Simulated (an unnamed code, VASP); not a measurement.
# One calculation of PbOF, two programs

```
Pb O F
1.0
     3.06061    0.00000    0.00000
    -1.53031    2.65057    0.00000
     0.00000    0.00000   17.00000
Pb O F
1 1 1
Direct
  0.00000 0.00000 0.50318
  0.33333 0.66667 0.44075
  0.66667 0.33333 0.55925
```

Alike in both runs: task single point; functional PBE; k mesh 6 × 6 × 1; occupations gaussian, width 0.1 eV; no spin polarisation.

|  | VASP | unnamed code |
| --- | --- | --- |
| version | VASP 6.6.1 | unnamed code |
| potentials or method | VASP PAW PBE potentials, release 64 (Pb_d, O, F) | scalar-relativistic, plane waves, PAW |
| plane-wave cutoff (eV) | 520 | 420 |
| valence electrons in the cell | 27 | 27 |

|  | VASP | unnamed code | unnamed code less VASP |
| --- | --- | --- | --- |
| gap on the k mesh at the Fermi level (eV) | none | none | - |
| rms of the force components (eV/Å) | 3.493 | 3.447 | -0.0457 |

Atom by atom the forces differ by 0.046 eV/Å (rms over components). A gap of «none» marks a metal or a gap that the smearing closes. The unnamed code warned: «slab_cell_height_set».

Caveats: the k mesh is coarse (spacing up to 0.40 Å⁻¹), so the values aren't converged; an odd number of electrons without spin polarisation forces a metal; a magnetic or distorted state may lie lower. The runs have no spin-orbit coupling, so splittings on Pb are missing.

Time and hardware:

- unnamed code: 3.1 s of wall time on 1 thread of an Arm Neoverse V2, started by `dft run input.yaml --threads 1 --pin off --max-ram 2048MiB --backend cpu --events-out ev --progress --plain --runs-dir out`.

Each time is that of a single run on a shared host, so it is rough. A run may also have computed things that aren't shown. The unnamed code was a development build.
